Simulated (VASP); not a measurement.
# CsAg3 (Pm-3m) in VASP: notebook, part 2 of 2

VASP 6.6.1. Earlier steps stand in the parts before.

## (3) Single point, PBEsol

This run uses another cell than the first one, of 24.52 Å³/atom.

The input, INCAR:

```
PREC = Accurate
ENCUT = 500
EDIFF = 1E-6
ISMEAR = 0
SIGMA = 0.1
LREAL = F
LASPH = T
NELM = 120
ALGO = Normal
ISIF = 2
LWAVE = F
LCHARG = F
GGA = PS
NBANDS = 29
GGA_COMPAT = F
```

The input, KPOINTS:

```
Automatic mesh
0
Gamma
  5 5 5
```

The input, POSCAR:

```
CsAg3
1.0
    4.6117054896      0.0000000000      0.0000000000
    0.0000000000      4.6117054896      0.0000000000
    0.0000000000      0.0000000000      4.6117054896
Cs Ag
1 3
Direct
    0.0000000000      0.0000000000      0.0000000000
    0.0000000000      0.5000000000      0.5000000000
    0.5000000000      0.0000000000      0.5000000000
    0.5000000000      0.5000000000      0.0000000000
```

Potentials or basis: VASP PAW PBE potentials, release 64 (Cs_sv, Ag).

Started as:

```sh
> cat potpaw_PBE.64/Cs_sv/POTCAR potpaw_PBE.64/Ag/POTCAR > POTCAR
> mpirun -np 1 vasp_std > vasp.out
```

Run time: 28 s. Hardware: 1 thread of AMD EPYC 7R43 (Zen 3), shared host; peak memory 0.17 GiB.

The run converged. Its results:

```yaml
Free_energy: -8.3220 eV
Pressure: 0.8 GPa
Band_gap_on_the_k_mesh: zero (bands 21 and 22 overlap by 1.66 eV)
```

Levels at points of the mesh, in eV from the Fermi level:
```tsv
k point	band 19	band 20	band 21	band 22	band 23	band 24
(0.00, 0.00, 0.00)	-3.64	-3.64	1.44	1.44	2.59	2.59
```

Caveat: the PAW data sets were made with another functional, which shifts forces and pressure a little; spin-orbit coupling is left out, which moves the levels of the heavy elements.

## (4) Single point, PBEsol

This run uses another cell than the first one, of 25.02 Å³/atom.

The input, INCAR:

```
SYSTEM = CsAg3
PREC     = Accurate       ! precision mode
ENCUT    = 500            ! plane-wave cutoff, eV
EDIFF    = 1E-6           ! SCF threshold, eV
ISMEAR   = 0              ! smearing method
SIGMA    = 0.1            ! smearing width, eV
LREAL    = .FALSE.        ! projectors in reciprocal space
LASPH    = .TRUE.         ! aspherical terms in the spheres
NELM     = 120            ! most SCF steps
ALGO     = Normal         ! electronic algorithm
ISIF     = 2              ! what is computed and relaxed
LWAVE    = .FALSE.        ! write WAVECAR
LCHARG   = .FALSE.        ! write CHGCAR
GGA      = PS             ! functional
NBANDS   = 29             ! bands
GGA_COMPAT= .FALSE.
```

The input, KPOINTS:

```
Automatic mesh
0
G
  5 5 5
  0 0 0
```

The input, POSCAR:

```
CsAg3
1.0
    4.6428666071      0.0000000000      0.0000000000
    0.0000000000      4.6428666071      0.0000000000
    0.0000000000      0.0000000000      4.6428666071
Cs Ag
1 3
Direct
    0.0000000000      0.0000000000      0.0000000000
    0.0000000000      0.5000000000      0.5000000000
    0.5000000000      0.0000000000      0.5000000000
    0.5000000000      0.5000000000      0.0000000000
```

Potentials or basis: VASP PAW PBE potentials, release 64 (Cs_sv, Ag).

Started as:

```sh
> cat potpaw_PBE.64/Cs_sv/POTCAR potpaw_PBE.64/Ag/POTCAR > POTCAR
> mpirun -np 1 vasp_std > vasp.out
```

OUTCAR:

```text
SYSTEM = CsAg3
   PREC = Accurate
   ENCUT = 500
   EDIFF = 1E-6
   ISMEAR = 0
   LREAL = .FALSE.
   LASPH = .TRUE.
   NELM = 120
   ISIF = 2
   GGA = PS

 ion  position               nearest neighbor table
   1  0.000  0.000  0.000-   2 3.28   3 3.28   4 3.28   2 3.28   3 3.28   2 3.28   4 3.28   2 3.28
                             3 3.28   4 3.28   3 3.28   4 3.28
   2  0.000  0.500  0.500-   1 3.28   3 3.28   4 3.28   1 3.28   4 3.28   1 3.28   3 3.28   1 3.28
                             3 3.28   4 3.28   4 3.28   3 3.28
   3  0.500  0.000  0.500-   1 3.28   2 3.28   4 3.28   1 3.28   4 3.28   2 3.28   4 3.28   4 3.28
                             1 3.28   2 3.28   1 3.28   2 3.28
   4  0.500  0.500  0.000-   1 3.28   2 3.28   3 3.28   2 3.28   3 3.28   1 3.28   3 3.28   3 3.28
[... 508 lines left out ...]
  Total        0.1026297      0.1026297      0.1026297     -0.0000000      0.0000000      0.0000000
  in kB        1.6429522      1.6429522      1.6429522     -0.0000000      0.0000000      0.0000000
  external PRESSURE =       1.6429522 kB  Pullay stress =       0.0000000 kB

 VOLUME and BASIS-vectors are now :
 -----------------------------------------------------------------------------
  energy-cutoff  :      500.00
  volume of cell :      100.08
      direct lattice vectors                 reciprocal lattice vectors
     4.642866607  0.000000000  0.000000000     0.215384176  0.000000000  0.000000000
     0.000000000  4.642866607  0.000000000     0.000000000  0.215384176  0.000000000
     0.000000000  0.000000000  4.642866607     0.000000000  0.000000000  0.215384176

 POSITION                                       TOTAL-FORCE (eV/Angst)
 -----------------------------------------------------------------------------------
      0.00000      0.00000      0.00000         0.000000      0.000000      0.000000
      0.00000      2.32143      2.32143         0.000000      0.000000      0.000000
      2.32143      0.00000      2.32143         0.000000      0.000000      0.000000
      2.32143      2.32143      0.00000         0.000000      0.000000      0.000000
 -----------------------------------------------------------------------------------
    total drift:                                0.000000      0.000000      0.000000

  FREE ENERGIE OF THE ION-ELECTRON SYSTEM (eV)
  ---------------------------------------------------
  free  energy   TOTEN  =        -8.3282374770 eV

  energy  without entropy=       -8.3134567664  energy(sigma->0) =       -8.32084712
```

Wall time 28 s (1 thread of AMD EPYC 7R43 (Zen 3), shared host); peak memory 0.17 GiB.

Results:

```yaml
Free_energy: -8.3282 eV
Pressure: 0.2 GPa
Band_gap_on_the_k_mesh: zero (bands 21 and 22 overlap by 1.64 eV)
```

Levels at points of the mesh, in eV from the Fermi level:
| k point | band 17 | band 18 | band 19 | band 20 | band 21 | band 22 | band 23 | band 24 | band 25 | band 26 |
| --- | --- | --- | --- | --- | --- | --- | --- | --- | --- | --- |
| (0.00, 0.00, 0.00) | -3.85 | -3.60 | -3.60 | -3.60 | 1.44 | 1.44 | 2.60 | 2.60 | 2.60 | 6.59 |

Caveat: the PAW data sets were made with another functional, which shifts forces and pressure a little; spin-orbit coupling is left out, which moves the levels of the heavy elements.

## (5) Summary

```csv
cell,k mesh,gap on the mesh (eV),pressure (GPa)
"a = 4.617 Å, 4 atoms",4 × 4 × 4,none,0.2
"a = 4.612 Å, 4 atoms",5 × 5 × 5,none,0.8
"a = 4.643 Å, 4 atoms",5 × 5 × 5,none,0.2
```

Alike in all rows: task single point; level PBEsol; potentials or basis VASP PAW PBE potentials, release 64 (Cs_sv, Ag); no spin polarisation; cutoff (eV) 500; smearing gaussian 0.1 eV.

Caveats: the PAW data sets were made with another functional, which shifts forces and pressure a little; spin-orbit coupling is left out, which moves the levels of the heavy elements.

Absolute energies hang on the potentials; compare differences alone.
